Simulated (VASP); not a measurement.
Level of theory: PBE GGA, VASP's PBE PAW potentials (set 64) (plane waves; VASP).

VASP input:

### INCAR
```
SYSTEM = In32P31
PREC = Normal
ENCUT = 400
EDIFF = 1E-6
NELM = 100
ALGO = Fast
LREAL = Auto
LASPH = .TRUE.
ISMEAR = 0
SIGMA = 0.05
GGA = PE
LMAXMIX = 4
LWAVE = .TRUE.
LCHARG = .FALSE.
NELMIN = 4
ISYM = 0
NELECT = 253.0
ISPIN = 2
NUPDOWN = 1
MAGMOM = 63*0.0159
LORBIT = 11
LHYPERFINE = .TRUE.
```

File POSCAR:
```
In32P31
1
   11.9995217332     0.0000000000     0.0000000000
    0.0000000000    11.9995217332     0.0000000000
    0.0000000000     0.0000000000    11.9995217332
In P
32 31
Direct
  0.4988980774   0.0008299723   0.0022539635
  0.7518439835   0.2482278166   0.9978208484
  0.7480817508   0.9997423580   0.2511667194
  0.0005886026   0.9996928087   0.0002562726
  0.2501096908   0.2493173319   0.0023624460
  0.4978725633   0.5023087014   0.9983172686
  0.7506996818   0.7497313253   0.0022255673
  0.2539083717   0.0041622900   0.2503446965
  0.5199794219   0.2705879286   0.2496461421
  0.7283181258   0.4789448684   0.2493333719
  0.4991330195   0.0025951834   0.4953775071
  0.7580256959   0.2418516376   0.5162408951
  0.7510148020   0.9979395282   0.7491999843
  0.9993953644   0.5012201421   0.0026546455
  0.2488041527   0.7510064441   0.9998058910
  0.0001016129   0.2522779377   0.2512687760
  0.2518756895   0.5010479051   0.2518546489
  0.4987413548   0.7484951544   0.2516995447
  0.0001231241   0.9993355706   0.5003471894
  0.2529769883   0.2506412059   0.4982338717
  0.5138969980   0.4855563699   0.4949978310
  0.7488352368   0.7461167426   0.4975402727
  0.2500801367   0.0003356569   0.7493079883
  0.4975579823   0.2526282070   0.7541797446
  0.7476060861   0.5029331453   0.7535501575
  0.9952690987   0.7458696974   0.2500566985
  0.9973091704   0.5017817784   0.4950468516
  0.2519923653   0.7480246550   0.4991865095
  0.0019361720   0.2494808043   0.7492531661
  0.2491162743   0.5017597849   0.7474279306
  0.4983996994   0.7513586997   0.7475976972
  0.9997985964   0.7502993823   0.7494264132
  0.6269886051   0.1258425459   0.1247186785
  0.8739926727   0.3730866459   0.1246026414
  0.8728542664   0.1271513150   0.3759777146
  0.1240554602   0.1253652178   0.1268429419
  0.3756210857   0.3768578432   0.1246618210
  0.6229449559   0.6247747219   0.1246932549
  0.8747060310   0.8759635911   0.1263864263
  0.3847031478   0.1361257560   0.3683863692
  0.8632653843   0.6148362443   0.3675916364
  0.6206371979   0.1244519576   0.6284183779
  0.8757486255   0.3796288036   0.6280633556
  0.8765969921   0.1235245010   0.8722570957
  0.1256472805   0.6250756334   0.1266964276
  0.3748579528   0.8745610569   0.1263844771
  0.1258072858   0.3759495860   0.3754110371
  0.3801296679   0.6200754822   0.3790371991
  0.6243279389   0.8742111813   0.3750891732
  0.1262949904   0.1254871441   0.6227427734
  0.3752119693   0.3745742338   0.6259072524
  0.6246304138   0.6246689964   0.6255262184
  0.8739705217   0.8728355019   0.6222469197
  0.3738792950   0.1244875644   0.8768030750
  0.6250123021   0.3755885381   0.8769185915
  0.8757574083   0.6261636268   0.8768118954
  0.1252532931   0.8742845967   0.3734441909
  0.1226989521   0.6253564562   0.6222898971
  0.3749581214   0.8775252631   0.6220415002
  0.1251231413   0.3761281039   0.8760256413
  0.3729342298   0.6272175676   0.8726285567
  0.6242617611   0.8750311948   0.8761497521
  0.1246941598   0.8756110949   0.8739955975
```

### KPOINTS
```
K-points
0
G
  1 1 1
```

POTCAR, in this order: In P (PBE.64 set). Program: vasp_gam. Read from the step before: WAVECAR.

The resulting files:

OUTCAR:
```
 ion  position               nearest neighbor table
   1  0.499  0.001  0.002-  54 2.59  46 2.59  33 2.60  62 2.61
   2  0.752  0.248  0.998-  34 2.59  33 2.59  44 2.60  55 2.60
   3  0.748  1.000  0.251-  49 2.59  33 2.59  39 2.60  35 2.61
   4  0.001  1.000  0.000-  63 2.59  36 2.60  39 2.60  44 2.60
   5  0.250  0.249  0.002-  54 2.59  36 2.59  37 2.60  60 2.62
   6  0.498  0.502  0.998-  38 2.59  37 2.59  55 2.60  61 2.60
   7  0.751  0.750  0.002-  56 2.59  39 2.59  38 2.60  62 2.62
   8  0.254  0.004  0.250-  46 2.60  36 2.60  40 2.64  57 2.64
   9  0.520  0.271  0.250-  37 2.62  33 2.63  40 2.70  10 3.54  21 3.91
  10  0.728  0.479  0.249-  38 2.63  34 2.63  41 2.70   9 3.54  21 3.91
  11  0.499  0.003  0.495-  49 2.59  40 2.60  59 2.60  42 2.61
  12  0.758  0.242  0.516-  42 2.55  43 2.56  35 2.57
  13  0.751  0.998  0.749-  44 2.59  53 2.60  62 2.61  42 2.62
  14  0.999  0.501  0.003-  45 2.59  56 2.59  34 2.60  60 2.61
  15  0.249  0.751  1.000-  63 2.59  61 2.60  45 2.60  46 2.61
  16  0.000  0.252  0.251-  47 2.59  34 2.59  36 2.60  35 2.61
  17  0.252  0.501  0.252-  48 2.60  47 2.60  37 2.60  45 2.60
  18  0.499  0.748  0.252-  48 2.60  49 2.60  38 2.60  46 2.60
  19  0.000  0.999  0.500-  53 2.60  50 2.60  57 2.61  35 2.63
  20  0.253  0.251  0.498-  51 2.59  47 2.60  50 2.61  40 2.61
  21  0.514  0.486  0.495-  52 2.65  51 2.65  48 2.67  10 3.91   9 3.91
  22  0.749  0.746  0.498-  52 2.59  49 2.60  41 2.61  53 2.61
  23  0.250  0.000  0.749-  63 2.60  59 2.60  54 2.60  50 2.60
  24  0.498  0.253  0.754-  51 2.58  55 2.59  54 2.59  42 2.61
  25  0.748  0.503  0.754-  52 2.58  55 2.59  56 2.60  43 2.61
  26  0.995  0.746  0.250-  39 2.59  45 2.60  41 2.64  57 2.65
  27  0.997  0.502  0.495-  47 2.59  41 2.60  58 2.61  43 2.61
  28  0.252  0.748  0.499-  58 2.60  59 2.60  48 2.61  57 2.62
  29  0.002  0.249  0.749-  44 2.59  50 2.60  60 2.61  43 2.62
  30  0.249  0.502  0.747-  61 2.59  51 2.60  58 2.60  60 2.62
  31  0.498  0.751  0.748-  61 2.60  52 2.60  59 2.60  62 2.62
  32  1.000  0.750  0.749-  63 2.60  58 2.60  53 2.60  56 2.60
  33  0.627  0.126  0.125-   3 2.59   2 2.59   1 2.60   9 2.63
  34  0.874  0.373  0.125-  16 2.59   2 2.59  14 2.60  10 2.63
  35  0.873  0.127  0.376-  12 2.57   3 2.61  16 2.61  19 2.63
  36  0.124  0.125  0.127-   5 2.59   8 2.60  16 2.60   4 2.60
  37  0.376  0.377  0.125-   6 2.59  17 2.60   5 2.60   9 2.62
  38  0.623  0.625  0.125-   6 2.59  18 2.60   7 2.60  10 2.63
  39  0.875  0.876  0.126-   7 2.59  26 2.59   3 2.60   4 2.60
  40  0.385  0.136  0.368-  11 2.60  20 2.61   8 2.64   9 2.70
  41  0.863  0.615  0.368-  27 2.60  22 2.61  26 2.64  10 2.70
  42  0.621  0.124  0.628-  12 2.55  11 2.61  24 2.61  13 2.62
  43  0.876  0.380  0.628-  12 2.56  25 2.61  27 2.61  29 2.62
  44  0.877  0.124  0.872-  13 2.59  29 2.59   2 2.60   4 2.60
  45  0.126  0.625  0.127-  14 2.59  26 2.60  17 2.60  15 2.60
  46  0.375  0.875  0.126-   1 2.59   8 2.60  18 2.60  15 2.61
  47  0.126  0.376  0.375-  16 2.59  27 2.59  17 2.60  20 2.60
  48  0.380  0.620  0.379-  18 2.60  17 2.60  28 2.61  21 2.67
  49  0.624  0.874  0.375-   3 2.59  11 2.59  18 2.60  22 2.60
  50  0.126  0.125  0.623-  19 2.60  29 2.60  23 2.60  20 2.61
  51  0.375  0.375  0.626-  24 2.58  20 2.59  30 2.60  21 2.65
  52  0.625  0.625  0.626-  25 2.58  22 2.59  31 2.60  21 2.65
  53  0.874  0.873  0.622-  19 2.60  13 2.60  32 2.60  22 2.61
  54  0.374  0.124  0.877-   1 2.59   5 2.59  24 2.59  23 2.60
  55  0.625  0.376  0.877-  24 2.59  25 2.59   2 2.60   6 2.60
  56  0.876  0.626  0.877-   7 2.59  14 2.59  25 2.60  32 2.60
  57  0.125  0.874  0.373-  19 2.61  28 2.62   8 2.64  26 2.65
  58  0.123  0.625  0.622-  32 2.60  30 2.60  28 2.60  27 2.61
  59  0.375  0.878  0.622-  23 2.60  31 2.60  28 2.60  11 2.60
  60  0.125  0.376  0.876-  29 2.61  14 2.61   5 2.62  30 2.62
  61  0.373  0.627  0.873-  30 2.59  31 2.60  15 2.60   6 2.60
  62  0.624  0.875  0.876-  13 2.61   1 2.61   7 2.62  31 2.62
  63  0.125  0.876  0.874-   4 2.59  15 2.59  32 2.60  23 2.60
 Subroutine IBZKPT returns following result:
 Found      1 irreducible k-points:

 Following reciprocal coordinates:
            Coordinates               Weight
  0.000000  0.000000  0.000000      1.000000
   k-points           NKPTS =      1   k-points in BZ     NKDIM =      1   number of bands    NBANDS=    160
   number of dos      NEDOS =    301   number of ions     NIONS =     63
   total plane-waves  NPLWV = 216000
   dimension x,y,z NGX =    60 NGY =   60 NGZ =   60
   dimension x,y,z NGXF=   120 NGYF=  120 NGZF=  120
...
```

**OSZICAR**
```
       N       E                     dE             d eps       ncg     rms          rms(c)
DAV:   1    -0.248549365102E+03   -0.24855E+03   -0.58249E-06   696   0.518E-03    0.305E-03
RMM:   2    -0.248549364776E+03    0.32586E-06   -0.12884E-06   426   0.222E-03    0.111E-03
RMM:   3    -0.248549364717E+03    0.59394E-07   -0.65155E-07   445   0.121E-03    0.635E-04
RMM:   4    -0.248549364726E+03   -0.87275E-08   -0.18428E-07   267   0.725E-04
   1 F= -.24854936E+03 E0= -.24854936E+03  d E =-.125087E-04  mag=     1.0000
```

OUTCAR:
```
------------------------ aborting loop because EDIFF is reached ----------------------------------------
  FORCE on cell =-STRESS in cart. coord.  units (eV):
  Direction    XX          YY          ZZ          XY          YZ          ZX
  --------------------------------------------------------------------------------------
  Total       23.0523737     23.0662099     26.8770480     -1.8355555      0.2339981     -0.2751764
  in kB       21.3763929     21.3892232     24.9230012     -1.7021048      0.2169857     -0.2551702
  external PRESSURE =      22.5628724 kB  Pullay stress =       0.0000000 kB
  volume of cell :     1727.79
      direct lattice vectors                 reciprocal lattice vectors
    11.999521733  0.000000000  0.000000000     0.083336655  0.000000000  0.000000000
     0.000000000 11.999521733  0.000000000     0.000000000  0.083336655  0.000000000
     0.000000000  0.000000000 11.999521733     0.000000000  0.000000000  0.083336655
 POSITION                                       TOTAL-FORCE (eV/Angst)
 -----------------------------------------------------------------------------------
      5.98654      0.00996      0.02705        -0.005815     -0.001455      0.010927
      9.02177      2.97862     11.97337        -0.003656     -0.006515     -0.004324
      8.97662     11.99643      3.01388         0.009566     -0.007832     -0.008810
      0.00706     11.99584      0.00308         0.005060     -0.002325     -0.007726
      3.00120      2.99169      0.02835        -0.004987      0.000439     -0.005575
      5.97423      6.02746     11.97933        -0.000281      0.005763     -0.016036
      9.00804      8.99642      0.02671        -0.001402      0.000705      0.000638
      3.04678      0.04995      3.00402         0.000683      0.011027     -0.005421
      6.23950      3.24693      2.99563         0.015670     -0.003657     -0.000807
      8.73947      5.74711      2.99188         0.001725      0.007226      0.000409
      5.98936      0.03114      5.94429         0.001960      0.003017     -0.011080
      9.09595      2.90210      6.19464         0.018715      0.017736      0.001083
      9.01182     11.97480      8.99004         0.001041      0.004102     -0.011584
     11.99227      6.01440      0.03185        -0.011479      0.015659     -0.022197
      2.98553      9.01172     11.99719        -0.004946      0.017289      0.001515
      0.00122      3.02721      3.01511         0.021557     -0.008586     -0.002755
      3.02239      6.01234      3.02214        -0.003158      0.004919     -0.003977
      5.98466      8.98158      3.02027         0.007124     -0.008593     -0.017928
      0.00148     11.99155      6.00393        -0.006363      0.008873     -0.011498
      3.03560      3.00757      5.97857         0.001972      0.006697     -0.006076
      6.16652      5.82644      5.93974        -0.001170      0.003542      0.014366
      8.98566      8.95304      5.97025        -0.006951     -0.004328     -0.001967
      3.00084      0.00403      8.99134        -0.015283     -0.008681      0.009697
      5.97046      3.03142      9.04980        -0.000708      0.002085     -0.002255
      8.97092      6.03496      9.04224         0.007471     -0.000215      0.005838
     11.94275      8.95008      3.00056        -0.004681     -0.008390      0.001439
     11.96723      6.02114      5.94033         0.005097     -0.016261     -0.009165
      3.02379      8.97594      5.99000        -0.004793      0.013330     -0.001782
      0.02323      2.99365      8.99068        -0.003736     -0.006513      0.003681
      2.98928      6.02088      8.96878        -0.001348     -0.000756      0.008428
      5.98056      9.01595      8.97081         0.002420     -0.013506      0.000765
     11.99710      9.00323      8.99276         0.000375      0.008913     -0.004511
      7.52356      1.51005      1.49656         0.007710      0.006625     -0.008383
     10.48749      4.47686      1.49517         0.015668     -0.013549     -0.005373
     10.47383      1.52575      4.51155        -0.006781      0.009384      0.016445
      1.48861      1.50432      1.52205         0.006460      0.004929     -0.010516
      4.50727      4.52211      1.49588        -0.016451      0.022437      0.009414
      7.47504      7.49700      1.49626        -0.009030     -0.008037      0.010168
     10.49605     10.51114      1.51658        -0.002663      0.003194      0.000565
      4.61625      1.63344      4.42046         0.000673      0.016687      0.005114
     10.35877      7.37774      4.41092        -0.000960     -0.002835      0.007309
      7.44735      1.49336      7.54072        -0.007350     -0.015623      0.011468
     10.50856      4.55536      7.53646         0.002161      0.007431      0.002308
     10.51874      1.48223     10.46667         0.006227     -0.004482      0.004207
      1.50771      7.50061      1.52030         0.000618     -0.000605     -0.001120
      4.49812     10.49431      1.51655         0.000348     -0.003674      0.005226
      1.50963      4.51122      4.50475        -0.006256     -0.017214      0.006466
      4.56137      7.44061      4.54827        -0.006503     -0.005184      0.002481
      7.49164     10.49012      4.50089         0.001049      0.004781      0.011894
      1.51548      1.50579      7.47262         0.004298     -0.000684     -0.000019
      4.50236      4.49471      7.51059        -0.017222     -0.000969      0.001892
      7.49527      7.49573      7.50602         0.003524      0.007314      0.023700
     10.48723     10.47361      7.46667        -0.003756     -0.004234      0.001924
      4.48637      1.49379     10.52122         0.000026     -0.005681      0.004421
      7.49985      4.50688     10.52260        -0.003200     -0.006539      0.000896
     10.50867      7.51366     10.52132         0.008024     -0.000822     -0.001312
      1.50298     10.49100      4.48115        -0.000478      0.003419      0.007774
      1.47233      7.50398      7.46718         0.001214     -0.006858     -0.004455
      4.49932     10.52988      7.46420        -0.003586     -0.007163      0.004091
      1.50142      4.51336     10.51189         0.003656     -0.003815      0.003696
      4.47503      7.52631     10.47113         0.003350     -0.004649     -0.011926
      7.49084     10.49996     10.51338        -0.008805     -0.000191     -0.012141
      1.49627     10.50691     10.48753         0.008356     -0.007103      0.010477
 -----------------------------------------------------------------------------------
    total drift:                               -0.067295     -0.026887      0.008337
  FREE ENERGIE OF THE ION-ELECTRON SYSTEM (eV)
  ---------------------------------------------------
  free  energy   TOTEN  =      -248.5493647257 eV

  energy  without entropy=     -248.5493522170  energy(sigma->0) =     -248.54935847

 total charge

# of ion       s       p       d       tot
------------------------------------------
    1        1.183   1.359   0.215   2.757
    2        1.194   1.377   0.218   2.789
    3        1.198   1.366   0.217   2.781
    4        1.194   1.356   0.214   2.764
    5        1.183   1.356   0.214   2.754
    6        1.198   1.376   0.217   2.791
    7        1.183   1.358   0.215   2.757
    8        1.183   1.318   0.205   2.707
    9        1.222   1.118   0.148   2.487
   10        1.225   1.113   0.147   2.485
   11        1.199   1.356   0.213   2.768
   12        1.229   1.220   0.171   2.620
   13        1.183   1.354   0.213   2.750
   14        1.183   1.358   0.215   2.756
   15        1.190   1.358   0.214   2.762
   16        1.197   1.365   0.216   2.779
   17        1.195   1.368   0.216   2.780
   18        1.195   1.370   0.217   2.782
   19        1.186   1.346   0.211   2.743
   20        1.192   1.360   0.214   2.766
   21        1.270   1.088   0.138   2.496
...
```
(Selected blocks of OUTCAR.)

The cell is charged, with a uniform compensating background.  The supercell is sampled at Γ alone, which is coarse: total energies, pressure and levels can be off, energies of defects by several tenths of an eV.

The cell is a supercell with a defect, built from InP (zinc blende): vac_P, charge -2.
